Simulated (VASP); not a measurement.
Consider the following.

```
CELL_PARAMETERS angstrom
      1.85298    -3.20945     0.00000
      1.85298     3.20945     0.00000
      0.00000     0.00000     6.16907
ATOMIC_POSITIONS crystal
  Hf 0.00000 0.00000 0.00000
  Se 0.33333 0.66667 0.25490
  Se 0.66667 0.33333 0.74510
```

Level of theory: PBEsol GGA, VASP's PBE PAW potentials (set 64) (plane waves; VASP). Settings: 400 eV cut-off, 9×9×5 Γ-centred mesh, tetrahedra with Blöchl corrections, potentials Hf_pv Se.

Without a dispersion term in the relaxation, distances and binding between the weakly bound layers, chains or molecules are unreliable, and so is what depends on them. Unless said otherwise, spin-orbit coupling is left out, though it shifts the bands of the heavy elements here.

### Question
Tabulate the total density of states (states/eV per cell) against energy (eV; zero at the valence-band maximum or, without a gap, the Fermi level).

### Answer

```
E (eV) | DOS (states/eV)
    -9.93 |  0.00
    -9.72 |  0.00
    -9.51 |  0.00
    -9.18 |  0.00
    -8.97 |  0.00
    -8.76 |  0.00
    -8.54 |  0.00
    -8.33 |  0.00
    -8.11 |  0.00
    -7.79 |  0.00
    -7.58 |  0.00
    -7.37 |  0.00
    -7.15 |  0.00
    -6.94 |  0.00
    -6.72 |  0.00
    -6.40 |  0.00
    -6.19 |  0.00
    -5.97 |  0.00
    -5.76 |  0.00
    -5.55 |  0.00
    -5.33 | # 0.18
    -5.01 | ###### 1.34
    -4.80 | ######### 2.00
    -4.58 | ########### 2.44
    -4.37 | ######### 1.84
    -4.16 | ########## 2.17
    -3.94 | ############# 2.88
    -3.62 | ######### 1.95
    -3.41 | ###### 1.30
    -3.19 | ########### 2.28
    -2.98 | ############ 2.57
    -2.76 | ########################### 5.71
    -2.55 | ############################## 6.46
    -2.23 | ############ 2.54
    -2.02 | ############# 2.75
    -1.80 | ############# 2.86
    -1.59 | ############# 2.78
    -1.37 | ############ 2.67
    -1.16 | ############ 2.63
    -0.84 | ##### 1.00
    -0.62 | #### 0.76
    -0.41 | ### 0.56
    -0.20 | # 0.23
     0.02 |  0.01
     0.23 |  0.01
     0.55 | ### 0.75
     0.77 | ##### 1.12
     0.98 | ####### 1.42
     1.19 | ######### 1.98
     1.41 | ######### 1.88
     1.62 | ###### 1.20
     1.94 | ##### 1.12
     2.16 | ####### 1.46
     2.37 | ######## 1.74
     2.59 | ########### 2.29
     2.80 | ########### 2.44
     3.01 | ############ 2.52
     3.33 | ############################# 6.17
     3.55 |  0.00
     3.76 |  0.00
```
Within 2 eV below the valence-band maximum the largest weight inside VASP's projection spheres is Se p.

The compound is HfSe2 in the 1T layered structure. It was relaxed first.
